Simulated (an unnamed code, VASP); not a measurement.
# GaN: VASP beside the unnamed code, part 2 of 3

Aim: how closely do two programs agree when they are given the same cell, functional and k mesh? The cell is taken from a series of runs on this material, whose earlier steps may have relaxed, scaled, displaced or heated it; both programs get it as it stands.

VASP 6.6.1 and the unnamed code.

So far: Set-up; VASP: zone-centre phonons, PBE, pair 1.

### 3. The unnamed code: zone-centre phonons, PBE, pair 1

Level of this step: the unnamed code beside VASP: Kohn-Sham DFT, plane waves, PBE (unnamed code).

The unnamed code runs on its PAW soft_1 files.

The same cell, functional and mesh now go to the unnamed code, which takes its cutoff from its data sets.

File input.yaml:

```yaml
crystal:
  lattice:
    - [3.1157612836, 0.0, 0.0]
    - [-1.5578806418, 2.78178188, 0.0]
    - [0.0, 0.0, 23.8]
  atoms:
    - { symbol: Ga, position: [0.3355206297, 0.6710412595, 0.4201680672] }
    - { symbol: "N", position: [0.6644793703, 0.3289587405, 0.4201680672] }
  periodic: [true, true, false]
kpoints:
  mp_grid: { grid: [9, 9, 1] }
hamiltonian:
  xc: pbe
  pseudopotentials: { kind: paw, paw: { folder: soft_1 } }
scf:
  occupations: { method: fixed }
output:
  eigenvalues: true
phonons:
  method: dfpt
```

Command:

```console
$ dft run input.yaml --threads 4 --pin off --max-ram 16384MiB --backend cpu --events-out ev --progress --plain --runs-dir out
```

Numbers of over 12 decimals in the logs are rounded to 6 here.

The program printed:

```text
Warning: crystal.symmetry: narrowed to the stabiliser of the run's FFT grids — unitary ops 4 → 2. A phonons.method: dfpt run fills in the rows of the dynamical matrix that it does not solve by its symmetry operations, which is exact only for operations that map its FFT grids onto themselves: filled in by any other, the frequencies could depend on the order in which like atoms are typed, or, by more than the grids' own error, on where the crystal sits among the grids' points. Excluded: 2 operations. The run can therefore solve more perturbations, solve them on more k-points, or both, and cost more. [rest of the remark cut]
Engine: dft, x86_64-unknown-linux-gnu
Pseudopotentials: kind: paw
Pseudopotential: Ga, paw, valence charge 13, recommended cutoff 420 eV (normal), soft_1/Ga.paw
Pseudopotential: N, paw, valence charge 5, recommended cutoff 420 eV (normal), soft_1/N.paw
Functional definition: PBE
  parameter kappa = 0.804
  parameter beta = 0.066725
  exchange = pbe_x(kappa = kappa, mu = beta*pi^2/3)
  correlation = pbe_c(beta = beta)
Crystal: 2 atoms, lattice volume = 206.283 Å³
Basis set: ecut = 420 eV, 4019 PW (Γ), exchange–correlation on 48×48×320 points (8 copies of the dense FFT grid, shifted against one another)
Bands: 13, of which v1, the nominal top of the filled ones, is band 9 counted from 1 (8 counted from 0)
Symmetry: 4 space group operations
k-points: 25 of 81 (irreducible under 2 space group operations, time reversal used)
Non-local potential: Ga, projectors of the file, l = 0: 2, l = 1: 2, l = 2: 3, l = 3: 1
Non-local potential: N, projectors of the file, l = 0: 2, l = 1: 2, l = 2: 1
PAW form: soft (Blöchl's): semilocal exchange-correlation on the pseudo side does not see the compensation charge
PAW one-centre angular grid: Ga, 590 points (default); XC on 64 Gauss nodes
PAW one-centre angular grid: N, 110 points (default); XC on 64 Gauss nodes
Initial density: superposition of atomic densities (neutral atoms: chi_scale 0, normalization atom)
Initial wavefunctions: pseudopotential atomic-orbital guess
Functional: x = pbe(κ = 0.804, μ = 0.219515), c = pbe(β = 0.066725)
SCF iter   1: F=—  HF=-4170.099322 eV  |F-HF|=—  |Δ(HF+E_count)|=         —  Δρ=6.27e-2  dr2=1.04e1  ethr=3.10e-3  ⟨swp⟩=6.1  Hψ=1914  notcnv=0  defer=49
preconditioner: auto → none  [insulator: Δε(μ)=4.637 eV  Ē_g=17.190 eV  n_scr=12 (ndim 8)  ℏωp=11.0 eV  f_vac=0.790  ε∞_Penn≈1.4]
SCF iter   2: F=—  HF=-4168.133006 eV  |F-HF|=—  |Δ(HF+E_count)|=    1.97e0  Δρ=4.60e-2  dr2=3.70e0  ethr=3.10e-3  ⟨swp⟩=4.4  Hψ=1067  notcnv=0  defer=49
SCF iter   3: F=—  HF=-4167.189278 eV  |F-HF|=—  |Δ(HF+E_count)|=   9.44e-1  Δρ=9.55e-3  dr2=1.11e-1  ethr=3.10e-3  ⟨swp⟩=3.1  Hψ=895  notcnv=0  defer=50
SCF iter   4: F=—  HF=-4167.193074 eV  |F-HF|=—  |Δ(HF+E_count)|=   3.80e-3  Δρ=4.04e-3  dr2=2.82e-2  ethr=6.15e-4  ⟨swp⟩=3.7  Hψ=799  notcnv=0  defer=50
SCF iter   5: F=—  HF=-4167.177797 eV  |F-HF|=—  |Δ(HF+E_count)|=   1.53e-2  Δρ=1.27e-3  dr2=4.75e-3  ethr=1.56e-4  ⟨swp⟩=2.6  Hψ=676  notcnv=0  defer=50
SCF iter   6: F=—  HF=-4167.176433 eV  |F-HF|=—  |Δ(HF+E_count)|=   1.36e-3  Δρ=5.89e-4  dr2=7.99e-4  ethr=2.64e-5  ⟨swp⟩=2.4  Hψ=500  notcnv=0  defer=50
SCF iter   7: F=—  HF=-4167.176199 eV  |F-HF|=—  |Δ(HF+E_count)|=   2.34e-4  Δρ=8.12e-5  dr2=1.20e-5  ethr=4.44e-6  ⟨swp⟩=3.2  Hψ=635  notcnv=0  defer=50
SCF iter   8: F=—  HF=-4167.176197 eV  |F-HF|=—  |Δ(HF+E_count)|=   2.35e-6  Δρ=6.86e-6  dr2=1.01e-7  ethr=6.67e-8  ⟨swp⟩=3.2  Hψ=722  notcnv=0  defer=50
SCF iter   9: F=—  HF=-4167.176187 eV  |F-HF|=—  |Δ(HF+E_count)|=   9.36e-6  Δρ=1.52e-6  dr2=3.68e-9  ethr=5.62e-10  ⟨swp⟩=2.6  Hψ=592  notcnv=0  defer=49
SCF iter  10: F=—  HF=-4167.176187 eV  |F-HF|=—  |Δ(HF+E_count)|=  2.55e-11  Δρ=3.00e-7  dr2=1.14e-10  ethr=2.04e-11  ⟨swp⟩=3.0  Hψ=608  notcnv=0  defer=49
SCF iter  11: F=-4167.176187 eV  HF=-4167.176187 eV  |F-HF|=1.00e-11  |Δ(HF+E_count)|=  1.09e-11  Δρ=4.43e-8  dr2=2.52e-12  ethr=1.00e-12  ⟨swp⟩=14.8  Hψ=2941  notcnv=0
SCF 1 converged in 11 iterations: F = -4167.176187 eV  dr2 = 2.52e-12
  greatest PAW one-centre occupation: 0.996 electrons in one spin orbital (limit 2), on the Ga atom at site 0 (counted from 0), in its partial waves of l = 2
DFPT response loops at Γ: preconditioner auto → none (the input reference at scf.mixing.eps_inf says where Resta's filter doesn't serve); β = 0.50; Broyden in place of MSR1
SCF converged after 11 iterations
Free energy (F): -4167.176187 eV
Harris-Foulkes:  -4167.176187 eV  (|F-HF|=1.00e-11)
Internal energy: -4167.176187 eV  (E = F + TS)
E sigma→0 (E₀):  -4167.176187 eV
Fermi energy:    -5.274637 eV
--- Per-component energies (eV) ---
  E_band       = -268.490370
  E_kinetic    = 239.853042
  E_local      = -19813.714797  (includes V_loc(G=0)·N_el)
  E_nonlocal   = -55.919724
  E_hartree    = 9961.621641
  E_xc         = -121.790145
  E_vxc        = -129.993130  (∫ρ·V_xc dr)
  E_paw        = -2122.309718  (= ΣΔE_a)
  E_vpaw       = -431.959672  (= ΣTr[D̂ρ^β])
  E_aug_tail   = 0.000636  (compensation charges beyond the density's cutoff)
  E_ewald      = 7745.082877
  E_smearing   = -0.000000  (= −TS)
  E_closure    = 0.000000  (closes the sum)
  Σ components = -4167.176187   (vs F -4167.176187, Δ=0.00e0)
--- Band table (eV; the first three rows and the last of 25) ---
  k-point 0: bands = [... 5 lower, -17.6561, -7.9852, -5.6206, -5.3014, -2.8727, -0.5080 (-0.5112°), -0.0814, 0.6054]
  k-point 1: bands = [... 5 lower, -17.5995, -7.7866, -6.6282, -5.5504, -2.1959, -0.3368 (-0.3390°), 0.2349, 0.8046]
  k-point 2: bands = [... 5 lower, -17.4114, -8.4399, -7.2286, -6.1281, -1.1507, 0.0386 (0.0382°), 1.0390, 1.3585]
  k-point 24: bands = [... 5 lower, -16.6381, -10.2132, -8.2856, -5.9838, 0.1641, 0.8406, 2.9363, 3.0557]
  ° read free of the cell's end (the report's vacuum.weakly_bound_levels)
--- Phonons (Γ-DFPT): 6 representative perturbations + reference, on 25 of 81 k-points (Σ response iterations 28) ---
  ASR residual: 7.092e-5 → 0.000e0 eV/Å²; symmetrization residual: 1.414e-6 eV/Å²
  The last average, over the group as it would stand without the narrowing to the FFT grids, took up to 2.100e-6 eV/Å² of the zone centre's force constants
  ASR residual per site (eV/Å²): 1.38e-5 7.09e-5
  Γ frequencies (cm⁻¹): 0.00 0.00 0.00 270.45 747.69 760.02
  non-analytic LO–TO correction: not included (Born effective charges unavailable; polar crystals: no LO–TO splitting at Γ)
```

It took 6 s on 4 threads of AMD EPYC 9R45 (Zen 5), shared host; peak memory 0.73 GiB.

Reading the cycles: dr2 is the Hartree energy of the density residual (eV), the measure of convergence; HF is the Harris–Foulkes estimate of the energy, which meets the free energy F at convergence.

### 4. Side by side

Known differences besides the potentials themselves: fixed occupations in the unnamed code, narrow Gaussian smearing in VASP; the unnamed code cuts the interaction across the vacuum, VASP repeats the sheet without a dipole correction; the cutoff is 420 eV in the unnamed code and 600 eV in VASP. Total energies have different zeros and are not compared.

The two programs side by side:

```
             quantity  unnamed  VASP  difference
optical mode 1 (cm⁻¹)   270.4  270.2     +0.08 %
optical mode 2 (cm⁻¹)   747.7  739.1     +1.16 %
optical mode 3 (cm⁻¹)   760.0  751.4     +1.15 %
```

Modes are paired by rising frequency, not by their patterns, so a pair may set unlike modes beside each other; they are those without the splitting of longitudinal modes. Where the cell holds vacuum, a pressure given here is an average over it and none of the material.

### 5. VASP: zone-centre phonons, PBE, pair 2

Second derivatives magnify differences that forces hide, and they need a tight electronic threshold.

File INCAR:

```
SYSTEM = GaN
PREC = Accurate
ENCUT = 600
EDIFF = 1E-08
NELM = 120
ISMEAR = 0
SIGMA = 0.01
LREAL = .FALSE.
ALGO = Normal
GGA = PE
NBANDS = 15
LORBIT = 11
LWAVE = .FALSE.
LCHARG = .FALSE.
ISIF = 2
IBRION = 8
LASPH = .TRUE.
GGA_COMPAT = .FALSE.
EFERMI = MIDGAP
NELMDL = -8
KPAR = 2
```

File POSCAR:

```
GaN
1.0
    3.2121250345      0.0000000000      0.0000000000
   -1.6060625173      2.6983284236      0.0000000000
    0.0000000000      0.0000000000     23.8000000000
Ga N
1 1
Direct
    0.3310154582      0.6620309163      0.4201680672
    0.6689845419      0.3379690837      0.4201680672
```

File KPOINTS:

```
Automatic mesh
0
Gamma
9 9 1
0 0 0
```

The projector-augmented-wave data sets are Ga_d and N (PBE family, release 64).

Command:

```console
$ mpirun -np 2 vasp_std
```

The program printed:

```text
[... set-up lines as in an earlier step ...]
 entering main loop
       N       E                     dE             d eps       ncg     rms          rms(c)
DAV:   1     0.127559151958E+03    0.12756E+03   -0.81813E+03   766   0.109E+03
DAV:   2     0.775140159944E+01   -0.11981E+03   -0.11044E+03  1023   0.231E+02
DAV:   3    -0.134426615805E+02   -0.21194E+02   -0.20968E+02   873   0.950E+01
DAV:   4    -0.144430836943E+02   -0.10004E+01   -0.99906E+00  1006   0.261E+01
[...]
DAV:  39    -0.114223791594E+02   -0.18597E-07   -0.26266E-09   697   0.546E-04    0.929E-05
DAV:  40    -0.114223791812E+02   -0.21745E-07   -0.57204E-10   641   0.219E-04    0.316E-05
DAV:  41    -0.114223791895E+02   -0.82864E-08   -0.16745E-10   676   0.168E-04
   1 F= -.11422379E+02 E0= -.11422379E+02  d E =0.000000E+00
 Linear response reoptimize wavefunctions to high precision
DAV:   1    -0.114223791909E+02   -0.14165E-08   -0.52255E-11   627   0.125E-04
DAV:   2    -0.114223791909E+02   -0.20918E-10   -0.16156E-11   683   0.645E-05
 Linear response DOF=           6
 Linear response progress:
[...]
RMM:  32    -0.234609593048E+00   -0.19319E-09   -0.45918E-06  1471   0.103E-03    0.148E-06
RMM:  33    -0.234609592837E+00    0.21161E-09   -0.34439E-06  1478   0.103E-03    0.133E-06
RMM:  34    -0.234609593121E+00   -0.28493E-09   -0.49587E-06  1490   0.103E-03    0.153E-06
 first order change of Fermi-energy   0.17143E-01
 force on displaced ion       2 direction 2 :   0.000 -23.445   0.000
 Linear response progress:
  Degree of freedom:   6/  6
       N       E                     dE             d eps       ncg     rms          rms(c)
RMM:   1    -0.258962356678E+00   -0.25896E+00    0.18078E-01  1508   0.308E+00
RMM:   2    -0.261024600408E+00   -0.20622E-02   -0.71445E-03  1335   0.749E-01    0.125E-01
RMM:   3    -0.261728842073E+00   -0.70424E-03   -0.16924E-03  1508   0.267E-01    0.551E-02
RMM:   4    -0.262701701965E+00   -0.97286E-03   -0.76625E-04  1536   0.146E-01    0.127E-02
[...]
RMM:  28    -0.262692897330E+00    0.28410E-08   -0.70633E-07  1375   0.814E-04    0.217E-06
RMM:  29    -0.262692895578E+00    0.17526E-08   -0.27093E-07  1466   0.801E-04    0.168E-06
RMM:  30    -0.262692894838E+00    0.73944E-09    0.75781E-08  1432   0.807E-04    0.162E-06
 first order change of Fermi-energy   0.23754E-04
 force on displaced ion       2 direction 3 :   0.000  -0.004  -3.127
 Linear response finished
```

Hardware: 2 MPI ranks of Intel Xeon 6975P-C (Granite Rapids), shared host.

From OUTCAR (step 5):

```text
  Total        1.0393956      2.2151741     -0.0340481     -0.0000000      0.0000000      0.0000000
  in kB        8.0728572     17.2049824     -0.2644473     -0.0000000      0.0000000      0.0000000
  external PRESSURE =       8.3377974 kB  Pullay stress =       0.0000000 kB

 POSITION                                       TOTAL-FORCE (eV/Angst)
 -----------------------------------------------------------------------------------
      0.00000      1.78638     10.00000        -0.000000      0.004712      0.000000
      1.60606      0.91195     10.00000         0.000000     -0.004712      0.000000
 -----------------------------------------------------------------------------------
    total drift:                                0.000004     -0.000136     -0.000111

[... 1 part as in an earlier step ...]

[... 1 further part left out ...]
```

### 6. The unnamed code: zone-centre phonons, PBE, pair 2

The same cell, functional and mesh now go to the unnamed code, which takes its cutoff from its data sets.

The cell is taken from a series of runs on this material, whose earlier steps may have relaxed, scaled, displaced or heated it; both programs get it as it stands.

input.yaml, the sections that differ from step 3:

```yaml
crystal:
  lattice:
    - [3.2121250345, 0.0, 0.0]
    - [-1.6060625173, 2.6983284236, 0.0]
    - [0.0, 0.0, 23.8]
  atoms:
    - { symbol: Ga, position: [0.3310154582, 0.6620309163, 0.4201680672] }
    - { symbol: "N", position: [0.6689845418, 0.3379690837, 0.4201680672] }
  periodic: [true, true, false]
# kpoints, hamiltonian, scf, output, phonons: as in step 3
```

Command:

```console
$ dft run input.yaml --threads 4 --pin off --max-ram 16384MiB --backend cpu --events-out ev --progress --plain --runs-dir out
```

The program printed:

```text
[...]
Crystal: 2 atoms, lattice volume = 206.283 Å³
Basis set: ecut = 420 eV, 4015 PW (Γ), exchange–correlation on 48×48×320 points (8 copies of the dense FFT grid, shifted against one another)
Bands: 13, of which v1, the nominal top of the filled ones, is band 9 counted from 1 (8 counted from 0)
Symmetry: 4 space group operations
[...]
k-point 2: bands = [... 5 lower, -17.3573, -8.1077, -7.1926, -6.5118, -1.2082, 0.1015 (0.1011°), 1.0239, 1.4252]
  k-point 24: bands = [... 5 lower, -16.7624, -10.2810, -8.1560, -6.0510, 0.0571, 0.8204, 2.8894, 2.9173]
  ° read free of the cell's end (the report's vacuum.weakly_bound_levels)
[...]
ASR residual: 1.437e-4 → 0.000e0 eV/Å²; symmetrization residual: 2.349e-6 eV/Å²
[...]
ASR residual per site (eV/Å²): 2.69e-5 1.44e-4
  Γ frequencies (cm⁻¹): 0.00 0.00 0.00 270.47 748.29 759.39
[...]
[key lines of the parts left out:]
SCF converged after 11 iterations
Free energy (F): -4167.176557 eV
Fermi energy:    -5.274691 eV
```

The job ended after 6.1 s (4 threads of AMD EPYC 9R45 (Zen 5), shared host; peak memory 0.74 GiB).

### 7. Comparison

Compared:

```
             quantity  unnamed  VASP  difference
optical mode 1 (cm⁻¹)   270.5  270.0     +0.16 %
optical mode 2 (cm⁻¹)   748.3  739.5     +1.18 %
optical mode 3 (cm⁻¹)   759.4  750.6     +1.18 %
```

Modes are paired by rising frequency, not by their patterns, so a pair may set unlike modes beside each other; they are those without the splitting of longitudinal modes. Where the cell holds vacuum, a pressure given here is an average over it and none of the material.

(Continued in part 3 of 3.)

[Lines on the potential files, build, host, timing and source positions are cut from VASP's logs without a mark.]

[Logs are printed without paths, hosts, clocks, repeated set-up lines and the standing remarks that a program may print on its own settings, such as how far it seeks lower states.]

[Hosts, paths, dates, database ids (printed as entryN), source tags and the programs' standing remarks are cut or masked in the printed files.]

[VASP runs that did not converge can be left out without a line of their own.]
